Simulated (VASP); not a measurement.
Write the native input for VASP 6.6.1 that does the following.

| Item | Value |
| --- | --- |
| Task | electrostatic potential |
| Functional | PBE |
| Potentials or basis | VASP PAW PBE potentials, release 64 (Al, As, Ge_d) |
| Cutoff | 520 eV |
| k mesh | 7 × 5 × 4 |
| Occupations | gaussian, width 0.05 eV |
| Spin | no spin polarisation |
| Further INCAR settings | ALGO = Fast; EDIFF = 1e-07 |

The structure of AlGe2As (an interface model) lies in POSCAR:

```
AlGe2As
1.0
    4.0130628506      0.0000000000      0.0000000000
    0.0000000000      5.6753279100      0.0000000000
    0.0000000000      0.0000000000      8.0261257750
Al As Ge
2 2 4
Direct
    0.0000000000      0.0000000000      0.0000000000
    0.5000000000      0.5000000000      0.2500459056
    0.0000000000      0.2500000000      0.2500459056
    0.5000000000      0.7500000000      0.0000000000
    0.0000000000      0.0000000000      0.5000918113
    0.5000000000      0.5000000000      0.7500459056
    0.0000000000      0.2500000000      0.7500459056
    0.5000000000      0.7500000000      0.5000918113
```

One way to write it, as run:

INCAR

```
  PREC = Accurate
  ENCUT = 520
  EDIFF = 1E-7
  ISMEAR = 0
  SIGMA = 0.05
  LREAL = F
  LASPH = T
  NELM = 100
  ALGO = Fast
  ISIF = 2
  LWAVE = F
  LCHARG = T
  GGA = PE
  LVHAR = T
  KPAR = 2
```

KPOINTS

```
Automatic mesh
0
Gamma
  7 5 4
```

Potentials or basis: VASP PAW PBE potentials, release 64 (Al, As, Ge_d).

Run with:

```console
$ cat potpaw_PBE.64/Al/POTCAR potpaw_PBE.64/As/POTCAR potpaw_PBE.64/Ge_d/POTCAR > POTCAR
$ mpirun -np 2 vasp_std > vasp.out
```

It gave:

- Pressure: 3.2 GPa
- Largest force: 0.279 eV/Å
- Band gap on the k mesh: 0.73 eV, indirect (least direct gap 0.87 eV)

Wall time 3.7 min on 2 MPI ranks on Intel(R) Xeon(R) Platinum 8488C (Sapphire Rapids) (shared host), peak memory 0.44 GiB a rank.
